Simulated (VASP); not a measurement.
These are PBE GGA, VASP's PBE PAW potentials (set 64) (plane waves; VASP) values and carry that method's errors.

VASP input:

File POSCAR:
```
Y27N27
1
    0.0000000000     7.3545818831     7.3545818831
    7.3545818831     0.0000000000     7.3545818831
    7.3545818831     7.3545818831     0.0000000000
Y N
27 27
Direct
  0.0000000000   0.0000000000   0.0000000000
  0.0000000000   0.0000000000   0.3333330000
  0.0000000000   0.0000000000   0.6666670000
  0.0000000000   0.3333330000   0.0000000000
  0.0000000000   0.3333330000   0.3333330000
  0.0000000000   0.3333330000   0.6666670000
  0.0000000000   0.6666670000   0.0000000000
  0.0000000000   0.6666670000   0.3333330000
  0.0000000000   0.6666670000   0.6666670000
  0.3333330000   0.0000000000   0.0000000000
  0.3333330000   0.0000000000   0.3333330000
  0.3333330000   0.0000000000   0.6666670000
  0.3333330000   0.3333330000   0.0000000000
  0.3333330000   0.3333330000   0.3333330000
  0.3333330000   0.3333330000   0.6666670000
  0.3333330000   0.6666670000   0.0000000000
  0.3333330000   0.6666670000   0.3333330000
  0.3333330000   0.6666670000   0.6666670000
  0.6666670000   0.0000000000   0.0000000000
  0.6666670000   0.0000000000   0.3333330000
  0.6666670000   0.0000000000   0.6666670000
  0.6666670000   0.3333330000   0.0000000000
  0.6666670000   0.3333330000   0.3333330000
  0.6666670000   0.3333330000   0.6666670000
  0.6666670000   0.6666670000   0.0000000000
  0.6666670000   0.6666670000   0.3333330000
  0.6666670000   0.6666670000   0.6666670000
  0.1666670000   0.1666670000   0.1666670000
  0.1666670000   0.1666670000   0.5000000000
  0.1666670000   0.1666670000   0.8333330000
  0.1666670000   0.5000000000   0.1666670000
  0.1666670000   0.5000000000   0.5000000000
  0.1666670000   0.5000000000   0.8333330000
  0.1666670000   0.8333330000   0.1666670000
  0.1666670000   0.8333330000   0.5000000000
  0.1666670000   0.8333330000   0.8333330000
  0.5000000000   0.1666670000   0.1666670000
  0.5000000000   0.1666670000   0.5000000000
  0.5000000000   0.1666670000   0.8333330000
  0.5000000000   0.5000000000   0.1666670000
  0.5000000000   0.5000000000   0.5000000000
  0.5000000000   0.5000000000   0.8333330000
  0.5000000000   0.8333330000   0.1666670000
  0.5000000000   0.8333330000   0.5000000000
  0.5000000000   0.8333330000   0.8333330000
  0.8333330000   0.1666670000   0.1666670000
  0.8333330000   0.1666670000   0.5000000000
  0.8333330000   0.1666670000   0.8333330000
  0.8333330000   0.5000000000   0.1666670000
  0.8333330000   0.5000000000   0.5000000000
  0.8333330000   0.5000000000   0.8333330000
  0.8333330000   0.8333330000   0.1666670000
  0.8333330000   0.8333330000   0.5000000000
  0.8333330000   0.8333330000   0.8333330000
```

### KPOINTS
```
Automatic mesh
0
Gamma
1 1 1
0 0 0
```

**INCAR**
```
SYSTEM = Y27N27
PREC = Normal
ENCUT = 400
EDIFF = 1E-6
NELM = 100
ALGO = Fast
LREAL = Auto
LASPH = .TRUE.
ISMEAR = 0
SIGMA = 0.05
GGA = PE
LMAXMIX = 4
LWAVE = .FALSE.
LCHARG = .FALSE.
NELMIN = 4
SYMPREC = 1E-4
LVHAR = .TRUE.
LORBIT = 11
```

POTCAR, in this order: Y_sv N (PBE.64 set). Program: vasp_gam. Read from the step before: WAVECAR.

Output

File OSZICAR:
```
       N       E                     dE             d eps       ncg     rms          rms(c)
DAV:   1    -0.486709803796E+03   -0.48671E+03   -0.93147E-04   608   0.383E-02    0.136E-01
RMM:   2    -0.486709712316E+03    0.91480E-04   -0.61193E-04   600   0.278E-02    0.144E-02
RMM:   3    -0.486709717945E+03   -0.56282E-05   -0.65172E-05   588   0.128E-02    0.311E-02
RMM:   4    -0.486709719180E+03   -0.12356E-05   -0.12656E-05   601   0.391E-03    0.227E-02
RMM:   5    -0.486709718818E+03    0.36235E-06   -0.85896E-06   540   0.351E-03
   1 F= -.48670972E+03 E0= -.48670972E+03  d E =-.568644E-12
```

**OUTCAR**
```
------------------------ aborting loop because EDIFF is reached ----------------------------------------
  FORCE on cell =-STRESS in cart. coord.  units (eV):
  Direction    XX          YY          ZZ          XY          YZ          ZX
  --------------------------------------------------------------------------------------
  Total       -2.2879419     -2.2879419     -2.2879419     -0.0000000      0.0000000     -0.0000000
  in kB       -4.6073543     -4.6073543     -4.6073543     -0.0000000      0.0000000     -0.0000000
  external PRESSURE =      -4.6073543 kB  Pullay stress =       0.0000000 kB
  volume of cell :      795.62
      direct lattice vectors                 reciprocal lattice vectors
     0.000000000  7.354581883  7.354581883    -0.067984830  0.067984830  0.067984830
     7.354581883  0.000000000  7.354581883     0.067984830 -0.067984830  0.067984830
     7.354581883  7.354581883  0.000000000     0.067984830  0.067984830 -0.067984830
 POSITION                                       TOTAL-FORCE (eV/Angst)
 -----------------------------------------------------------------------------------
      0.00000      0.00000      0.00000        -0.000000     -0.000000     -0.000000
      2.45152      2.45152      0.00000         0.000000      0.000000     -0.000000
      4.90306      4.90306      0.00000        -0.000000     -0.000000     -0.000000
      2.45152      0.00000      2.45152        -0.000000      0.000000      0.000000
      4.90305      2.45152      2.45152         0.000000      0.000000      0.000000
      7.35458      4.90306      2.45152        -0.000000      0.000000      0.000000
      4.90306      0.00000      4.90306        -0.000000     -0.000000     -0.000000
      7.35458      2.45152      4.90306         0.000000     -0.000000     -0.000000
      9.80611      4.90306      4.90306        -0.000000     -0.000000     -0.000000
      0.00000      2.45152      2.45152         0.000000      0.000000     -0.000000
      2.45152      4.90305      2.45152         0.000000      0.000000      0.000000
      4.90306      7.35458      2.45152         0.000000      0.000000     -0.000000
      2.45152      2.45152      4.90305         0.000000     -0.000000      0.000000
      4.90305      4.90305      4.90305        -0.000000      0.000000      0.000000
      7.35458      7.35458      4.90305        -0.000000      0.000000      0.000000
      4.90306      2.45152      7.35458        -0.000000     -0.000000      0.000000
      7.35458      4.90305      7.35458         0.000000     -0.000000      0.000000
      9.80611      7.35458      7.35458        -0.000000     -0.000000      0.000000
      0.00000      4.90306      4.90306        -0.000000      0.000000     -0.000000
      2.45152      7.35458      4.90306        -0.000000      0.000000     -0.000000
      4.90306      9.80611      4.90306        -0.000000     -0.000000     -0.000000
      2.45152      4.90306      7.35458         0.000000     -0.000000      0.000000
      4.90305      7.35458      7.35458        -0.000000      0.000000     -0.000000
      7.35458      9.80611      7.35458         0.000000     -0.000000      0.000000
      4.90306      4.90306      9.80611         0.000000     -0.000000      0.000000
      7.35458      7.35458      9.80611         0.000000     -0.000000     -0.000000
      9.80611      9.80611      9.80611         0.000000     -0.000000      0.000000
      2.45153      2.45153      2.45153        -0.000000      0.000000     -0.000000
      4.90306      4.90306      2.45153         0.000000      0.000000     -0.000000
      7.35458      7.35458      2.45153         0.000000      0.000000      0.000000
      4.90306      2.45153      4.90306         0.000000     -0.000000      0.000000
      7.35458      4.90306      4.90306         0.000000      0.000000      0.000000
      9.80611      7.35458      4.90306        -0.000000      0.000000      0.000000
      7.35458      2.45153      7.35458        -0.000000     -0.000000     -0.000000
      9.80611      4.90306      7.35458        -0.000000      0.000000      0.000000
     12.25763      7.35458      7.35458        -0.000000      0.000000      0.000000
      2.45153      4.90306      4.90306         0.000000      0.000000     -0.000000
      4.90306      7.35458      4.90306         0.000000      0.000000     -0.000000
      7.35458      9.80611      4.90306         0.000000      0.000000     -0.000000
      4.90306      4.90306      7.35458         0.000000     -0.000000     -0.000000
      7.35458      7.35458      7.35458         0.000000     -0.000000     -0.000000
      9.80611      9.80611      7.35458        -0.000000      0.000000      0.000000
      7.35458      4.90306      9.80611         0.000000     -0.000000      0.000000
      9.80611      7.35458      9.80611         0.000000     -0.000000      0.000000
     12.25763      9.80611      9.80611        -0.000000     -0.000000      0.000000
      2.45153      7.35458      7.35458         0.000000     -0.000000     -0.000000
      4.90306      9.80611      7.35458         0.000000      0.000000     -0.000000
      7.35458     12.25763      7.35458         0.000000     -0.000000     -0.000000
      4.90306      7.35458      9.80611        -0.000000      0.000000     -0.000000
      7.35458      9.80611      9.80611        -0.000000      0.000000      0.000000
      9.80611     12.25763      9.80611        -0.000000     -0.000000      0.000000
      7.35458      7.35458     12.25763        -0.000000     -0.000000      0.000000
      9.80611      9.80611     12.25763        -0.000000     -0.000000      0.000000
     12.25763     12.25763     12.25763        -0.000000     -0.000000      0.000000
 -----------------------------------------------------------------------------------
    total drift:                                0.000000      0.000000      0.000000
  FREE ENERGIE OF THE ION-ELECTRON SYSTEM (eV)
  ---------------------------------------------------
  free  energy   TOTEN  =      -486.7097188180 eV

  energy  without entropy=     -486.7097188180  energy(sigma->0) =     -486.70971882

 total charge

# of ion       s       p       d       f       tot
--------------------------------------------------
    1        2.190   6.551   1.014   0.102   9.857
    2        2.190   6.551   1.014   0.102   9.857
    3        2.190   6.551   1.014   0.102   9.857
    4        2.190   6.551   1.014   0.102   9.857
    5        2.190   6.551   1.014   0.102   9.857
    6        2.190   6.551   1.014   0.102   9.857
    7        2.190   6.551   1.014   0.102   9.857
    8        2.190   6.551   1.014   0.102   9.857
    9        2.190   6.551   1.014   0.102   9.857
   10        2.190   6.551   1.014   0.102   9.857
   11        2.190   6.551   1.014   0.102   9.857
   12        2.190   6.551   1.014   0.102   9.857
   13        2.190   6.551   1.014   0.102   9.857
   14        2.190   6.551   1.014   0.102   9.857
   15        2.190   6.551   1.014   0.102   9.857
   16        2.190   6.551   1.014   0.102   9.857
   17        2.190   6.551   1.014   0.102   9.857
   18        2.190   6.551   1.014   0.102   9.857
   19        2.190   6.551   1.014   0.102   9.857
   20        2.190   6.551   1.014   0.102   9.857
   21        2.190   6.551   1.014   0.102   9.857
   22        2.190   6.551   1.014   0.102   9.857
   23        2.190   6.551   1.014   0.102   9.857
   24        2.190   6.551   1.014   0.102   9.857
   25        2.190   6.551   1.014   0.102   9.857
   26        2.190   6.551   1.014   0.102   9.857
   27        2.190   6.551   1.014   0.102   9.857
   28        1.249   2.386   0.000   0.000   3.635
   29        1.249   2.386   0.000   0.000   3.635
   30        1.249   2.386   0.000   0.000   3.635
...
```
(Selected blocks of OUTCAR.)

At this cut-off the stress carries a Pulay error, which pulls relaxed volumes low. The supercell is sampled at Γ alone, which is coarse: total energies, pressure and levels can be off, energies of defects by several tenths of an eV.

The cell is a supercell, built from a database entry that may be metastable or hypothetical.
